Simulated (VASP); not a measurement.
Calculation: PBEsol GGA, VASP's PBE PAW potentials (set 64) (plane waves; VASP 6.6.1).

VASP input:

File KPOINTS:
```
Automatic mesh
0
Gamma
7 7 7
0 0 0
```

### INCAR
```
SYSTEM = SrSnO3
PREC = Accurate
ENCUT = 520
EDIFF = 1E-8
NELM = 100
ALGO = Normal
LREAL = .FALSE.
LASPH = .TRUE.
ISMEAR = 0
SIGMA = 0.01
GGA = PS
LMAXMIX = 4
LWAVE = .FALSE.
LCHARG = .FALSE.
IBRION = 8
NSW = 1
LEPSILON = .TRUE.
```

**POSCAR**
```
SrSnO3
1
    4.0642003367     0.0000000000     0.0000000000
    0.0000000000     4.0642003367     0.0000000000
    0.0000000000     0.0000000000     4.0642003367
Sr Sn O
1 1 3
Direct
  0.5000000000   0.5000000000   0.5000000000
  0.0000000000   0.0000000000   0.0000000000
  0.5000000000   0.0000000000   0.0000000000
  0.0000000000   0.5000000000   0.0000000000
  0.0000000000   0.0000000000   0.5000000000
```

POTCAR, in this order: Sr_sv Sn_d O (PBE.64 set). Program: vasp_std.

The run wrote:

File OSZICAR:
```
...
RMM:  31    -0.654013254862E+00   -0.39416E-08    0.11707E-06  4203   0.231E-03    0.132E-04
 Linear response DOF=           4
 Linear response progress:
  Degree of freedom:   1/  4
       N       E                     dE             d eps       ncg     rms          rms(c)
RMM:   1    -0.293385069645E+00   -0.29339E+00    0.35105E-01  3433   0.266E+00
RMM:   2    -0.296928145705E+00   -0.35431E-02   -0.46824E-02  4019   0.696E-01    0.274E-01
RMM:   3    -0.297119175842E+00   -0.19103E-03   -0.23087E-03  4151   0.221E-01    0.188E-01
RMM:   4    -0.297015960030E+00    0.10322E-03   -0.63140E-04  4194   0.133E-01    0.479E-02
RMM:   5    -0.297316424342E+00   -0.30046E-03   -0.77545E-05  4572   0.455E-02    0.185E-02
RMM:   6    -0.297413347663E+00   -0.96923E-04   -0.22050E-05  4638   0.197E-02    0.627E-03
RMM:   7    -0.297387097066E+00    0.26251E-04   -0.45591E-06  4670   0.878E-03    0.134E-03
RMM:   8    -0.297374954137E+00    0.12143E-04   -0.62686E-06  4776   0.407E-03    0.757E-04
RMM:   9    -0.297369177963E+00    0.57762E-05   -0.65990E-06  5007   0.232E-03    0.439E-04
RMM:  10    -0.297368369332E+00    0.80863E-06   -0.91276E-07  5024   0.148E-03    0.141E-04
RMM:  11    -0.297368876367E+00   -0.50704E-06    0.54980E-07  4932   0.112E-03    0.136E-04
RMM:  12    -0.297367480198E+00    0.13962E-05   -0.76771E-07  4992   0.963E-04    0.606E-05
RMM:  13    -0.297367764181E+00   -0.28398E-06    0.33020E-07  5039   0.863E-04    0.137E-05
RMM:  14    -0.297367939113E+00   -0.17493E-06   -0.43706E-07  5099   0.814E-04    0.316E-05
RMM:  15    -0.297367944340E+00   -0.52266E-08   -0.80912E-08  5148   0.785E-04    0.387E-05
 Linear response progress:
  Degree of freedom:   2/  4
       N       E                     dE             d eps       ncg     rms          rms(c)
RMM:   1    -0.207993283504E+00   -0.20799E+00    0.28107E+00  2731   0.183E+01
RMM:   2    -0.214922580407E+00   -0.69293E-02   -0.22312E-02  3289   0.105E+00    0.112E-01
RMM:   3    -0.214830965114E+00    0.91615E-04   -0.18224E-03  3752   0.259E-01    0.662E-02
RMM:   4    -0.214559841504E+00    0.27112E-03   -0.19643E-04  4002   0.884E-02    0.274E-02
RMM:   5    -0.214515031581E+00    0.44810E-04   -0.32483E-05  4380   0.323E-02    0.110E-02
RMM:   6    -0.214522537613E+00   -0.75060E-05   -0.70358E-06  4438   0.128E-02    0.851E-04
RMM:   7    -0.214526978252E+00   -0.44406E-05   -0.22779E-06  4675   0.566E-03    0.690E-04
RMM:   8    -0.214531183222E+00   -0.42050E-05   -0.19554E-06  4798   0.310E-03    0.307E-04
RMM:   9    -0.214530561043E+00    0.62218E-06   -0.14401E-06  4919   0.208E-03    0.123E-04
RMM:  10    -0.214530362304E+00    0.19874E-06   -0.87285E-07  5025   0.156E-03    0.897E-05
RMM:  11    -0.214530352856E+00    0.94470E-08   -0.68069E-07  5184   0.127E-03    0.905E-05
RMM:  12    -0.214530506580E+00   -0.15372E-06   -0.33185E-07  5124   0.108E-03    0.112E-04
RMM:  13    -0.214530078369E+00    0.42821E-06   -0.11386E-07  4796   0.962E-04    0.486E-05
RMM:  14    -0.214529850832E+00    0.22754E-06   -0.18517E-07  4913   0.866E-04    0.399E-05
RMM:  15    -0.214529887113E+00   -0.36281E-07   -0.24966E-07  5103   0.792E-04    0.294E-05
RMM:  16    -0.214530057209E+00   -0.17010E-06   -0.18738E-07  4930   0.748E-04    0.286E-05
RMM:  17    -0.214530091366E+00   -0.34157E-07   -0.19800E-07  5162   0.703E-04    0.258E-05
RMM:  18    -0.214530083631E+00    0.77349E-08   -0.15711E-07  5187   0.670E-04    0.106E-05
RMM:  19    -0.214530065454E+00    0.18176E-07   -0.15407E-07  5265   0.644E-04    0.313E-06
RMM:  20    -0.214530074682E+00   -0.92279E-08   -0.19220E-07  5301   0.622E-04    0.246E-06
RMM:  21    -0.214530078310E+00   -0.36276E-08   -0.16648E-07  5256   0.604E-04    0.552E-06
RMM:  22    -0.214530076647E+00    0.16633E-08   -0.17980E-07  5189   0.589E-04    0.958E-06
RMM:  23    -0.214530080663E+00   -0.40165E-08   -0.16327E-07  5208   0.576E-04    0.139E-05
RMM:  24    -0.214530080145E+00    0.51799E-09   -0.14883E-07  5203   0.565E-04    0.167E-05
RMM:  25    -0.214530081788E+00   -0.16423E-08   -0.14387E-07  5212   0.556E-04    0.191E-05
RMM:  26    -0.214530082462E+00   -0.67469E-09   -0.17156E-07  5229   0.548E-04    0.210E-05
RMM:  27    -0.214530082652E+00   -0.18944E-09   -0.12299E-07  5244   0.541E-04    0.226E-05
RMM:  28    -0.214530082853E+00   -0.20122E-09   -0.12901E-07  5253   0.535E-04    0.240E-05
RMM:  29    -0.214530083839E+00   -0.98561E-09   -0.81384E-08  5282   0.530E-04    0.251E-05
 Linear response progress:
  Degree of freedom:   3/  4
       N       E                     dE             d eps       ncg     rms          rms(c)
RMM:   1    -0.375597967942E+00   -0.37560E+00    0.34702E-01  3891   0.365E+00
RMM:   2    -0.363774196581E+00    0.11824E-01   -0.14294E-02  3499   0.735E-01    0.171E-01
RMM:   3    -0.365516363534E+00   -0.17422E-02   -0.24087E-03  3647   0.271E-01    0.872E-02
RMM:   4    -0.366950534489E+00   -0.14342E-02   -0.10312E-03  3671   0.173E-01    0.282E-02
RMM:   5    -0.366985306769E+00   -0.34772E-04   -0.94804E-05  3972   0.434E-02    0.308E-03
RMM:   6    -0.367010355273E+00   -0.25049E-04   -0.13635E-05  4329   0.127E-02    0.182E-03
RMM:   7    -0.367002964097E+00    0.73912E-05    0.38370E-07  4468   0.499E-03    0.576E-04
RMM:   8    -0.367007349397E+00   -0.43853E-05    0.25019E-07  4641   0.247E-03    0.289E-04
RMM:   9    -0.367006040599E+00    0.13088E-05    0.28646E-06  4760   0.146E-03    0.610E-05
RMM:  10    -0.367005748705E+00    0.29189E-06    0.28890E-07  4990   0.102E-03    0.298E-05
RMM:  11    -0.367005763859E+00   -0.15153E-07    0.45064E-08  5049   0.810E-04    0.274E-05
RMM:  12    -0.367005877429E+00   -0.11357E-06    0.16423E-07  5037   0.707E-04    0.128E-05
RMM:  13    -0.367005874165E+00    0.32634E-08    0.59461E-09  5102   0.651E-04    0.596E-06
 Linear response progress:
  Degree of freedom:   4/  4
       N       E                     dE             d eps       ncg     rms          rms(c)
RMM:   1    -0.372607764535E+00   -0.37261E+00    0.23940E-01  6066   0.309E+00
RMM:   2    -0.366112970251E+00    0.64948E-02   -0.11970E-02  5511   0.611E-01    0.189E-01
RMM:   3    -0.367522494971E+00   -0.14095E-02   -0.14753E-03  5900   0.208E-01    0.111E-01
RMM:   4    -0.369255101609E+00   -0.17326E-02   -0.76437E-04  5785   0.147E-01    0.187E-02
RMM:   5    -0.369122715815E+00    0.13239E-03   -0.11105E-04  6408   0.438E-02    0.544E-03
RMM:   6    -0.369142666972E+00   -0.19951E-04   -0.18046E-05  7290   0.162E-02    0.325E-03
RMM:   7    -0.369162774730E+00   -0.20108E-04   -0.69757E-06  7427   0.687E-03    0.188E-03
RMM:   8    -0.369155454874E+00    0.73199E-05   -0.45168E-07  7727   0.350E-03    0.350E-04
RMM:   9    -0.369156491191E+00   -0.10363E-05   -0.11784E-06  7888   0.201E-03    0.365E-04
RMM:  10    -0.369156202452E+00    0.28874E-06    0.90271E-07  8118   0.131E-03    0.183E-04
RMM:  11    -0.369156154391E+00    0.48061E-07   -0.78997E-07  8189   0.972E-04    0.118E-04
RMM:  12    -0.369156312274E+00   -0.15788E-06   -0.22507E-07  8024   0.818E-04    0.537E-05
RMM:  13    -0.369156507552E+00   -0.19528E-06   -0.29129E-07  8181   0.729E-04    0.107E-05
RMM:  14    -0.369156553135E+00   -0.45583E-07   -0.19382E-07  8204   0.679E-04    0.252E-05
RMM:  15    -0.369156591223E+00   -0.38089E-07   -0.74086E-08  8136   0.653E-04    0.937E-06
RMM:  16    -0.369156629235E+00   -0.38011E-07   -0.34183E-07  8170   0.639E-04    0.118E-05
RMM:  17    -0.369156614977E+00    0.14258E-07   -0.43702E-08  8092   0.630E-04    0.904E-06
RMM:  18    -0.369156632880E+00   -0.17903E-07   -0.40351E-07  8002   0.625E-04    0.102E-05
 Linear response finished
```

File OUTCAR:
```
------------------------ aborting loop because EDIFF is reached ----------------------------------------

 HEAD OF MICROSCOPIC STATIC DIELECTRIC TENSOR (INDEPENDENT PARTICLE, excluding Hartree and local field effects)
 ------------------------------------------------------
           4.417870    -0.000000    -0.000000
          -0.000000     4.417870    -0.000000
           0.000000    -0.000000     4.417870
 ------------------------------------------------------

 MACROSCOPIC STATIC DIELECTRIC TENSOR (including local field effects in DFT)
 ------------------------------------------------------
           4.304946     0.000000    -0.000000
           0.000000     4.304946    -0.000000
          -0.000000     0.000000     4.304946
 ------------------------------------------------------

 PIEZOELECTRIC TENSOR (including local field effects)  for field in x, y, z        (e  Angst)
          XX          YY          ZZ          XY          YZ          ZX
  --------------------------------------------------------------------------------
  x     0.00000     0.00000     0.00000     0.00000     0.00000     0.00000
  y     0.00000     0.00000     0.00000     0.00000     0.00000     0.00000
  z     0.00000     0.00000     0.00000     0.00000     0.00000     0.00000

 PIEZOELECTRIC TENSOR (including local field effects)  for field in x, y, z        (C/m^2)
          XX          YY          ZZ          XY          YZ          ZX
  --------------------------------------------------------------------------------
  x     0.00000     0.00000     0.00000     0.00000     0.00000     0.00000
  y     0.00000     0.00000     0.00000     0.00000     0.00000     0.00000
  z     0.00000     0.00000     0.00000     0.00000     0.00000     0.00000

 BORN EFFECTIVE CHARGES (including local field effects) (in |e|, cummulative output)
 ---------------------------------------------------------------------------------
 ion    1
    1     2.58002     0.00000    -0.00000
    2     0.00000     2.58002    -0.00000
    3    -0.00000    -0.00000     2.58002
 ion    2
    1     4.20745    -0.00000     0.00000
    2    -0.00000     4.20745    -0.00000
    3    -0.00000    -0.00000     4.20745
 ion    3
    1    -3.25927    -0.00000    -0.00000
    2     0.00000    -1.76410    -0.00000
    3     0.00000     0.00000    -1.76410
 ion    4
    1    -1.76410    -0.00000    -0.00000
    2     0.00000    -3.25927    -0.00000
    3    -0.00000    -0.00000    -1.76410
 ion    5
    1    -1.76410     0.00000    -0.00000
    2    -0.00000    -1.76410     0.00000
    3     0.00000    -0.00000    -3.25927

   1 f  =   20.696454 THz   130.039653 2PiTHz  690.359381 cm-1    85.593616 meV
             X         Y         Z           dx          dy          dz
      2.032100  2.032100  2.032100    -0.000047    0.010571    0.000000
      0.000000  0.000000  0.000000    -0.001137    0.254973    0.000000
      2.032100  0.000000  0.000000     0.004248    0.116724    0.000000
      0.000000  2.032100  0.000000    -0.000520   -0.952685   -0.000000
      0.000000  0.000000  2.032100    -0.000520    0.116724    0.000000

   2 f  =   20.696454 THz   130.039653 2PiTHz  690.359381 cm-1    85.593616 meV
             X         Y         Z           dx          dy          dz
      2.032100  2.032100  2.032100     0.000000   -0.000000   -0.010571
      0.000000  0.000000  0.000000     0.000000   -0.000000   -0.254975
      2.032100  0.000000  0.000000    -0.000000   -0.000000   -0.116725
      0.000000  2.032100  0.000000     0.000000    0.000000   -0.116725
      0.000000  0.000000  2.032100     0.000000   -0.000000    0.952694

   3 f  =   20.696454 THz   130.039653 2PiTHz  690.359381 cm-1    85.593616 meV
             X         Y         Z           dx          dy          dz
      2.032100  2.032100  2.032100     0.010571    0.000047    0.000000
      0.000000  0.000000  0.000000     0.254973    0.001137   -0.000000
      2.032100  0.000000  0.000000    -0.952685    0.000520    0.000000
      0.000000  2.032100  0.000000     0.116724   -0.004248   -0.000000
      0.000000  0.000000  2.032100     0.116724    0.000520    0.000000

   4 f  =    6.462081 THz    40.602453 2PiTHz  215.551824 cm-1    26.725008 meV
             X         Y         Z           dx          dy          dz
      2.032100  2.032100  2.032100    -0.008960    0.004289    0.289422
      0.000000  0.000000  0.000000     0.019036   -0.009113   -0.614874
      2.032100  0.000000  0.000000     0.001069    0.007671    0.517589
      0.000000  2.032100  0.000000    -0.016025   -0.000512    0.517589
      0.000000  0.000000  2.032100    -0.016025    0.007671   -0.034520

   5 f  =    6.462081 THz    40.602453 2PiTHz  215.551824 cm-1    26.725008 meV
             X         Y         Z           dx          dy          dz
      2.032100  2.032100  2.032100    -0.248150    0.148954   -0.009890
      0.000000  0.000000  0.000000     0.527193   -0.316451    0.021012
      2.032100  0.000000  0.000000     0.029598    0.266382   -0.017687
      0.000000  2.032100  0.000000    -0.443781   -0.017766   -0.017687
      0.000000  0.000000  2.032100    -0.443781    0.266382    0.001180

   6 f  =    6.462081 THz    40.602453 2PiTHz  215.551824 cm-1    26.725008 meV
             X         Y         Z           dx          dy          dz
      2.032100  2.032100  2.032100    -0.149012   -0.248310   -0.000933
      0.000000  0.000000  0.000000     0.316576    0.527533    0.001983
      2.032100  0.000000  0.000000     0.017773   -0.444067   -0.001669
      0.000000  2.032100  0.000000    -0.266487    0.029617   -0.001669
      0.000000  0.000000  2.032100    -0.266487   -0.444067    0.000111

   7 f  =    4.365009 THz    27.426162 2PiTHz  145.601035 cm-1    18.052219 meV
             X         Y         Z           dx          dy          dz
      2.032100  2.032100  2.032100    -0.000000    0.000000    0.000000
      0.000000  0.000000  0.000000     0.000000   -0.000000    0.000000
      2.032100  0.000000  0.000000     0.000000   -0.702961   -0.076080
      0.000000  2.032100  0.000000     0.007628   -0.000000    0.076080
      0.000000  0.000000  2.032100    -0.007628    0.702961    0.000000

   8 f  =    4.365009 THz    27.426162 2PiTHz  145.601035 cm-1    18.052219 meV
...
```
(Selected blocks of OUTCAR.)

The dielectric response may not be converged in the k-mesh; for small gaps it tends to come out too large.

The structure comes from a computed database's SrSnO3 entry (Pm-3m); how it stands against other phases isn't given here. It was relaxed first.
